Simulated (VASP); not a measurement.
VASP runs on WSi2 (MoSi2 type) share one base input (PBE GGA, plane waves, VASP's PBE PAW potentials (set 64)) and change the settings named in each case.

INCAR:
```
ALGO  =  Normal
EDIFF  =  1E-6
ENCUT  =  400
GGA  =  PE
ISIF  =  2
ISMEAR  =  1
LASPH  =  .TRUE.
LCHARG  =  .FALSE.
LMAXMIX  =  6
LREAL  =  .FALSE.
LWAVE  =  .FALSE.
NELM  =  100
PREC  =  Accurate
SIGMA  =  0.1
SYSTEM  =  WSi2
```

### POSCAR
```
WSi2
1
   -1.6154010000     1.6341810000     3.9650620000
    1.6154010000    -1.6341810000     3.9650620000
    1.6154010000     1.6341810000    -3.9650620000
Si W
2 1
Direct
  0.6650000000   0.6650000000   0.0000000000
  0.3350000000   0.3350000000   0.0000000000
 -0.0000000000   0.0165870000   0.0165870000
```

**KPOINTS**
```
Automatic
0
gamma
12 12 12
```

POTCAR, in this order: Si W_sv (PBE.64 set). Program: vasp_std.

| change | E(σ→0) (eV/atom) | pressure (GPa) | largest force (eV/Å) | −TS (eV) |
|---|---|---|---|---|
| base run | -8.2623 | -4.07 | 0.499 | 0.0001 |
| LDAU = .TRUE., LDAUJ = 0 0, LDAUL = -1 2, LDAUTYPE = 2, LDAUU = 0 1.0 | -7.8844 | -3.24 | 0.506 | 0.0000 |
| LDAU = .TRUE., LDAUJ = 0 0, LDAUL = -1 2, LDAUTYPE = 2, LDAUU = 0 2.0 | -7.5083 | -2.37 | 0.512 | -0.0002 |
| LDAU = .TRUE., LDAUJ = 0 0, LDAUL = -1 2, LDAUTYPE = 2, LDAUU = 0 3.0 | -7.1341 | -1.46 | 0.518 | -0.0004 |
| LDAU = .TRUE., LDAUJ = 0 0, LDAUL = -1 2, LDAUTYPE = 2, LDAUU = 0 4.0 | -6.7618 | ___ | ___ | -0.0007 |
| LDAU = .TRUE., LDAUJ = 0 0, LDAUL = -1 2, LDAUTYPE = 2, LDAUU = 0 5.0 | -6.3919 | 0.50 | 0.528 | -0.0006 |
| LDAU = .TRUE., LDAUJ = 0 0, LDAUL = -1 2, LDAUTYPE = 2, LDAUU = 0 6.0 | -6.0243 | 1.54 | 0.535 | -0.0004 |
| LDAU = .TRUE., LDAUJ = 0 0, LDAUL = -1 2, LDAUTYPE = 2, LDAUU = 0 8.0 | -5.2968 | ___ | ___ | -0.0003 |
| LDAU = .TRUE., LDAUJ = 0 0, LDAUL = -1 2, LDAUTYPE = 2, LDAUU = 0 5.0, LMAXMIX = 2 | -6.3919 | 0.50 | 0.528 | -0.0006 |

### Question
Complete the blanks.

### Answer

- LDAU = .TRUE., LDAUJ = 0 0, LDAUL = -1 2, LDAUTYPE = 2, LDAUU = 0 4.0, pressure (GPa): -0.49
- LDAU = .TRUE., LDAUJ = 0 0, LDAUL = -1 2, LDAUTYPE = 2, LDAUU = 0 4.0, largest force (eV/Å): 0.523
- LDAU = .TRUE., LDAUJ = 0 0, LDAUL = -1 2, LDAUTYPE = 2, LDAUU = 0 8.0, pressure (GPa): 3.72
- LDAU = .TRUE., LDAUJ = 0 0, LDAUL = -1 2, LDAUTYPE = 2, LDAUU = 0 8.0, largest force (eV/Å): 0.547

Energies of different potentials or functionals have different zeros. Unless said otherwise, spin-orbit coupling is left out, though it shifts the bands of the heavy elements here.

Left out are runs that ran out of time, are held back, or changed the cell or the kind of run, fixed moments of cells without a moment, rows past the twelfth, gaps on odd meshes, pressures of charged cells and columns that move by less than the noise.

The compound is WSi2 in a distorted MoSi2 type structure: the cell is strained and W is moved off its ideal site, which lowers the symmetry from I4/mmm to Imm2. Nothing was relaxed, so the large forces come mostly from this displacement. With Methfessel-Paxton smearing, −TS is a measure of the smearing error, not a physical entropy.
